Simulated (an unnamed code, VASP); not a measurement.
## GeS (GeS monolayer): VASP beside the unnamed code

Aim: how closely do two programs agree when they are given the same cell, functional and k mesh?

Method: plane waves, with VASP 6.6.1 beside it; band structure at PBE with D3(BJ), spin-orbit coupling, in the unnamed code.

## 1. Set-up

The cell holds 4 atoms: 2 Ge and 2 S. Cell: a = 4.237 Å, b = 3.717 Å, c = 22.000 Å, α = 90.0°, β = 90.0°, γ = 90.0°. Vacuum lies along c.

## 2. The unnamed code: band structure, PBE with D3(BJ), spin-orbit coupling

The unnamed code runs on its fully relativistic PAW (standard-fr) files.

Levels along a path test the potential and the projectors away from the mesh points.

Input file input.yaml:

```yaml
crystal:
  lattice:
    - [4.2368663771, 0.0, 0.0]
    - [0.0, 3.7167684553, 0.0]
    - [0.0, 0.0, 22.0]
  atoms:
    - { symbol: Ge, position: [0.1144673037, 0.0, 0.5578900923] }
    - { symbol: Ge, position: [0.6144673037, 0.5, 0.4421099077] }
    - { symbol: S, position: [0.5055326963, 0.5, 0.5497617411] }
    - { symbol: S, position: [0.0055326963, 0.0, 0.4502382589] }
hamiltonian:
  xc: pbe
  pseudopotentials: { kind: paw_fr }
  dispersion: d3bj
magnetization:
  noncollinear: true
  spin_orbit: true
kpoints:
  mp_grid: { grid: [7, 8, 1] }
  band_path:
    path:
      - [0.0, 0.0, 0.0]
      - [-0.07692, 0.0, 0.0]
      - [-0.15385, 0.0, 0.0]
      - [-0.26923, 0.0, 0.0]
      - [-0.34615, 0.0, 0.0]
      - [-0.38462, 0.0, 0.0]
      - [-0.42308, 0.0, 0.0]
      - [-0.5, 0.0, 0.0]
      - [-0.5, -0.07692, 0.0]
      - [-0.5, -0.19231, 0.0]
      - [-0.5, -0.26923, 0.0]
      - [-0.5, -0.34615, 0.0]
      - [-0.5, -0.46154, 0.0]
      - [-0.5, -0.5, 0.0]
      - [-0.42308, -0.5, 0.0]
      - [-0.30769, -0.5, 0.0]
      - [-0.23077, -0.5, 0.0]
      - [-0.11538, -0.5, 0.0]
      - [-0.03846, -0.5, 0.0]
      - [0.0, -0.5, 0.0]
      - [0.0, -0.38462, 0.0]
      - [0.0, -0.30769, 0.0]
      - [0.0, -0.23077, 0.0]
      - [0.0, -0.11538, 0.0]
      - [0.0, -0.03846, 0.0]
      - [-0.03846, -0.03846, 0.0]
      - [-0.11538, -0.11538, 0.0]
      - [-0.19231, -0.19231, 0.0]
      - [-0.30769, -0.30769, 0.0]
      - [-0.38462, -0.38462, 0.0]
      - [-0.5, -0.5, 0.0]
    npoints: 1
scf:
  occupations: { method: gaussian, width: 0.03 }
  n_extra_bands: 16
efield:
  axis: 3
  dipole_correction: true
  ramp_width: 0.04
output:
  forces: true
  eigenvalues: true
```

Started as:

```
$ dft run input.yaml --threads 4 --pin off --max-ram 9216MiB --backend cpu --events-out ev --progress --plain --runs-dir out
```

Numbers of over 12 decimals in the logs are rounded to 6 here.

The program printed:

```text
scf.n_extra_bands = 16 over 40 filled bands (N_el = 40.0): the run solves 56 bands
Engine: dft, aarch64-unknown-linux-gnu
Pseudopotentials: kind: paw_fr
Pseudopotential: Ge, paw_fr, valence charge 14, recommended cutoff 420 eV (normal), Ge.paw#standard-fr
Pseudopotential: S, paw_fr, valence charge 6, recommended cutoff 420 eV (normal), S.paw#standard-fr
Functional definition: PBE
  parameter kappa = 0.804
  parameter beta = 0.066725
  exchange = pbe_x(kappa = kappa, mu = beta*pi^2/3)
  correlation = pbe_c(beta = beta)
non-collinear run that drives no moment, with spin-orbit: no starting moment large enough to seed its density (crystal.atoms[].spin), no starting occupations that ask for one, no magnetisation constraint and no magnetic field, so the semilocal B_xc is pinned to zero
Crystal: 4 atoms, lattice volume = 346.444 Å³
Basis set: ecut = 420 eV, 6771 PW (Γ), exchange–correlation on 60×50×300 points (8 copies of the dense FFT grid, shifted against one another)
Bands: 56, of which v1, the nominal top of the filled ones, is band 40 counted from 1 (39 counted from 0)
Symmetry: 2 space group operations + 2 with time reversal
k-points: 20 of 56 (time reversal used)
Projection manifold: j_resolved (fully-relativistic pseudo-atomic orbitals)
Non-local potential: Ge, projectors of the file, l = 0: 2, l = 1: 4, l = 2: 6, l = 3: 2
Non-local potential: S, projectors of the file, l = 0: 2, l = 1: 4, l = 2: 4
PAW form: soft (Blöchl's): semilocal exchange-correlation on the pseudo side does not see the compensation charge
PAW one-centre angular grid: Ge, 590 points (default); XC on 64 Gauss nodes
PAW one-centre angular grid: S, 110 points (default); XC on 64 Gauss nodes
Initial density: superposition of atomic densities (neutral atoms: chi_scale 0, normalization atom)
Initial wavefunctions: pseudopotential atomic-orbital guess
Functional: x = pbe(κ = 0.804, μ = 0.219515), c = pbe(β = 0.066725)
SCF iter   1: F=—  HF=-10396.620175 eV  |F-HF|=—  |Δ(HF+E_count)|=         —  Δρ=1.81e-2  dr2=1.94e0  dr2_m=0.00e0 (ungated)  ethr=3.10e-3  |M|=0.00e0 ∫|m|=0.00e0 μB  |m|>n=0.0e0 m-floor=0.0e0 τ_xc=0.0e0  β_m=0.30  p=0.000 e·Å  D=3.11e-14 V/Å  ΔV_dip=-0.00 eV  dr2_dipole=5.73e-10  V_vac-E_F(+/−)=5.35/5.35 eV  ⟨swp⟩=9.1  Hψ=5906  notcnv=0  defer=29
efield: sawtooth ramp at fractional position 0.9800 (placed from the atoms, in the widest stretch of the axis that holds none; the zero of the levels goes with the place), width 0.0400; the density the first Hamiltonian is built on has a dipole p = 0.000 e·Å; the dipole correction subtracts the counter field D = 3.11e-14 V/Å, which shifts the + side's vacuum level by -0.00 eV against the − side's; the planar-averaged density in the ramp window peaks in size at 6.6e-7 e/Å³
preconditioner: auto → Resta (q_TF=auto, 1.904 Å⁻¹)  ε∞=1.8  [insulator: Δε(μ)=1.913 eV  Ē_g=10.229 eV  σ=0.030 eV  W_gap=1.00  n_scr=44 (ndim 8)  ℏωp=8.9 eV  f_vac=0.692  D(μ)=0.00/eV (n_scr^D=0)  ε∞_Penn≈1.8  vacuum switching on, ρ_ref=7.6e-3 e/Å³]
spin=Noncollinear: Resta preconditioning applied to the charge; magnetization (m_x, m_y, m_z) channels mix plain (no charge-response kernel on spin).
SCF iter   2: F=—  HF=-10396.176577 eV  |F-HF|=—  |Δ(HF+E_count)|=   4.44e-1  Δρ=1.01e-2  dr2=3.99e-1  dr2_m=0.00e0 (ungated)  ethr=3.10e-3  |M|=0.00e0 ∫|m|=0.00e0 μB  |m|>n=0.0e0 m-floor=0.0e0 τ_xc=0.0e0  β_m=0.41  p=-0.000 e·Å  D=-2.80e-6 V/Å  ΔV_dip=0.00 eV  dr2_dipole=6.65e-10  V_vac-E_F(+/−)=4.85/4.85 eV  ⟨swp⟩=2.0  Hψ=1594  notcnv=0  defer=186
SCF iter   3: F=—  HF=-10396.108931 eV  |F-HF|=—  |Δ(HF+E_count)|=   6.76e-2  Δρ=4.41e-3  dr2=4.83e-2  dr2_m=0.00e0 (ungated)  ethr=9.96e-4  |M|=0.00e0 ∫|m|=0.00e0 μB  |m|>n=0.0e0 m-floor=0.0e0 τ_xc=0.0e0  β_m=0.64  p=0.000 e·Å  D=1.01e-5 V/Å  ΔV_dip=-0.00 eV  dr2_dipole=5.96e-9  V_vac-E_F(+/−)=4.40/4.40 eV  ⟨swp⟩=2.0  Hψ=1355  notcnv=0  defer=186
SCF iter   4: F=—  HF=-10396.110932 eV  |F-HF|=—  |Δ(HF+E_count)|=   2.00e-3  Δρ=4.93e-4  dr2=1.11e-3  dr2_m=0.00e0 (ungated)  ethr=1.21e-4  |M|=0.00e0 ∫|m|=0.00e0 μB  |m|>n=0.0e0 m-floor=0.0e0 τ_xc=0.0e0  β_m=0.73  p=-0.000 e·Å  D=-5.90e-5 V/Å  ΔV_dip=0.00 eV  dr2_dipole=2.29e-7  V_vac-E_F(+/−)=4.13/4.13 eV  ⟨swp⟩=3.0  Hψ=1770  notcnv=0  defer=186
SCF iter   5: F=—  HF=-10396.111112 eV  |F-HF|=—  |Δ(HF+E_count)|=   1.80e-4  Δρ=1.80e-4  dr2=1.56e-4  dr2_m=0.00e0 (ungated)  ethr=2.77e-6  |M|=0.00e0 ∫|m|=0.00e0 μB  |m|>n=0.0e0 m-floor=0.0e0 τ_xc=0.0e0  β_m=0.66  p=0.000 e·Å  D=1.96e-4 V/Å  ΔV_dip=-0.00 eV  dr2_dipole=2.72e-6  V_vac-E_F(+/−)=4.10/4.10 eV  ⟨swp⟩=2.0  Hψ=1741  notcnv=0  defer=186
SCF iter   6: F=—  HF=-10396.111077 eV  |F-HF|=—  |Δ(HF+E_count)|=   3.55e-5  Δρ=5.81e-5  dr2=3.80e-5  dr2_m=0.00e0 (ungated)  ethr=3.91e-7  |M|=0.00e0 ∫|m|=0.00e0 μB  |m|>n=0.0e0 m-floor=0.0e0 τ_xc=0.0e0  β_m=0.65  p=-0.001 e·Å  D=-3.07e-4 V/Å  ΔV_dip=0.01 eV  dr2_dipole=6.68e-6  V_vac-E_F(+/−)=4.10/4.09 eV  ⟨swp⟩=2.0  Hψ=1734  notcnv=0  defer=186
SCF iter   7: F=—  HF=-10396.111021 eV  |F-HF|=—  |Δ(HF+E_count)|=   5.52e-5  Δρ=4.35e-5  dr2=5.17e-5  dr2_m=0.00e0 (ungated)  ethr=9.50e-8  |M|=0.00e0 ∫|m|=0.00e0 μB  |m|>n=0.0e0 m-floor=0.0e0 τ_xc=0.0e0  β_m=0.50  p=0.001 e·Å  D=4.18e-4 V/Å  ΔV_dip=-0.01 eV  dr2_dipole=1.22e-5  V_vac-E_F(+/−)=4.09/4.10 eV  ⟨swp⟩=2.0  Hψ=1307  notcnv=0  defer=186
SCF iter   8: F=—  HF=-10396.111016 eV  |F-HF|=—  |Δ(HF+E_count)|=   5.20e-6  Δρ=1.93e-5  dr2=7.59e-6  dr2_m=0.00e0 (ungated)  ethr=9.50e-8  |M|=0.00e0 ∫|m|=0.00e0 μB  |m|>n=0.0e0 m-floor=0.0e0 τ_xc=0.0e0  β_m=0.59  p=0.000 e·Å  D=1.59e-4 V/Å  ΔV_dip=-0.00 eV  dr2_dipole=1.74e-6  V_vac-E_F(+/−)=4.09/4.10 eV  ⟨swp⟩=2.0  Hψ=1059  notcnv=0  defer=186
SCF iter   9: F=—  HF=-10396.111016 eV  |F-HF|=—  |Δ(HF+E_count)|=   4.23e-7  Δρ=5.91e-6  dr2=6.08e-7  dr2_m=0.00e0 (ungated)  ethr=1.90e-8  |M|=0.00e0 ∫|m|=0.00e0 μB  |m|>n=0.0e0 m-floor=0.0e0 τ_xc=0.0e0  β_m=0.69  p=0.000 e·Å  D=4.17e-5 V/Å  ΔV_dip=-0.00 eV  dr2_dipole=1.28e-7  V_vac-E_F(+/−)=4.09/4.09 eV  ⟨swp⟩=2.0  Hψ=1055  notcnv=0  defer=186
SCF iter  10: F=-10396.111016 eV  HF=-10396.111016 eV  |F-HF|=6.57e-9  |Δ(HF+E_count)|=   1.11e-8  Δρ=9.69e-7  dr2=1.11e-8  dr2_m=0.00e0 (ungated)  ethr=2.50e-10  |M|=0.00e0 ∫|m|=0.00e0 μB  |m|>n=0.0e0 m-floor=0.0e0 τ_xc=0.0e0  p=0.000 e·Å  D=6.59e-6 V/Å  ΔV_dip=-0.00 eV  dr2_dipole=2.40e-9  V_vac-E_F(+/−)=4.09/4.09 eV  ⟨swp⟩=17.4  Hψ=6291  notcnv=0
SCF 1 converged in 10 iterations: F = -10396.111016 eV  dr2 = 1.11e-8
  greatest PAW one-centre occupation: 0.998 electrons in one spin orbital (limit 2), on the Ge atom at site 1 (counted from 0), in its partial waves of l = 2
NSCF: frozen V_eff on 31 k-points
efield: sawtooth ramp at fractional position 0.9800 (kept from the solve that this one continues, or follows in the run), width 0.0400; the density the first Hamiltonian is built on has a dipole p = 0.000 e·Å; the dipole correction subtracts the counter field D = 6.59e-6 V/Å, which shifts the + side's vacuum level by -0.00 eV against the − side's; the planar-averaged density in the ramp window peaks in size at 4.7e-7 e/Å³
SCF converged after 10 iterations
Magnetization: |M| = 0.0000 μB,  M = (+0.0000, +0.0000, +0.0000) μB
Absolute magnetization: 0.0000 μB (∫|m|)
  site 0: m = (+0.0000, +0.0000, +0.0000) μB, |m| = 0.0000 μB  (R = 1.00 Å)
  site 1: m = (+0.0000, +0.0000, +0.0000) μB, |m| = 0.0000 μB  (R = 1.00 Å)
  site 2: m = (+0.0000, +0.0000, +0.0000) μB, |m| = 0.0000 μB  (R = 1.00 Å)
  site 3: m = (+0.0000, +0.0000, +0.0000) μB, |m| = 0.0000 μB  (R = 1.00 Å)
Free energy (F): -10396.111016 eV
Harris-Foulkes:  -10396.111016 eV  (|F-HF|=6.57e-9)
Internal energy: -10396.111016 eV  (E = F + TS)
E sigma→0 (E₀):  -10396.111016 eV
Fermi energy:    -1.182063 eV
Dipole field:    D = -0.000043 V/Å  (p = -0.000083 e·Å, saw-weighted, corrected)
Work function:   Φ+ = 4.0940 eV   Φ− = 4.0931 eV
Levels:          The Fermi level and band energies are counted from a zero that moves with the ramp; work functions are not
--- Per-component energies (eV) ---
  E_band       = -671.534757
  E_kinetic    = 430.707546
  E_local      = -26465.776168  (includes V_loc(G=0)·N_el)
  E_nonlocal   = 885.636806
  E_hartree    = 12698.199908
  E_xc         = -343.803669
  E_vxc        = -301.387072  (∫ρ·V_xc dr)
  E_paw        = -5230.680681  (= ΣΔE_a)
  E_vpaw       = -617.115626  (= ΣTr[D̂ρ^β])
  E_aug_tail   = 0.000591  (compensation charges beyond the density's cutoff)
  E_efield     = 0.000000  (sawtooth field / dipole correction)
  E_vefield    = 0.000000  (∫n·V_field dr)
  E_ewald      = 7630.487331
  E_disp       = -0.882679  (pairwise vdW)
  E_smearing   = -0.000000  (= −TS)
  E_closure    = -0.000000  (closes the sum)
  Σ components = -10396.111016   (vs F -10396.111016, Δ=0.00e0)
--- Forces (eV/Å), atoms counted from 1 ---
  atom   1  Ge     0.04283965     0.00000000    -0.05869151
  atom   2  Ge     0.04282656     0.00000000     0.05859368
  atom   3  S     -0.04285167     0.00000000    -0.05002718
  atom   4  S     -0.04281448     0.00000000     0.05015059
  max |Σ_I F_I| component: 2.56e-5 eV/Å
--- Band table (eV; the first three rows and the last of 20) ---
  k-point 0: bands = [... 36 lower, -3.6188, -3.6188, -2.1047, -2.1047, -0.2659, -0.2659, 1.0031, 1.0031, ... 12 higher]
  k-point 1: bands = [... 36 lower, -3.3653, -3.2944, -2.1923, -2.1888, -0.1486, -0.1477, 1.3326, 1.4590, ... 12 higher]
  k-point 2: bands = [... 36 lower, -2.9734, -2.9201, -2.4852, -2.4768, 0.1874, 0.2164, 0.3219, 0.3595, ... 12 higher]
  k-point 19: bands = [... 36 lower, -3.4391, -3.4359, -3.4022, -3.3984, 1.5923, 1.6182, 1.6347, 1.6499, ... 12 higher]
```

Run time: 2 min. Hardware: 4 threads of Arm Neoverse N1, shared host; peak memory 1.9 GiB; 6.8 min of CPU time.

The column dr2 measures how far the density is from self-consistency, as an energy; F and HF (Harris–Foulkes) agree once it is small.

[end of part 1 of 2]

[Lines on the potential files, build, host, timing and source positions are cut from VASP's logs without a mark.]

[Logs are printed without paths, hosts, clocks, repeated set-up lines and the standing remarks that a program may print on its own settings, such as how far it seeks lower states.]

[Hosts, paths, dates, database ids (printed as entryN), source tags and the programs' standing remarks are cut or masked in the printed files.]
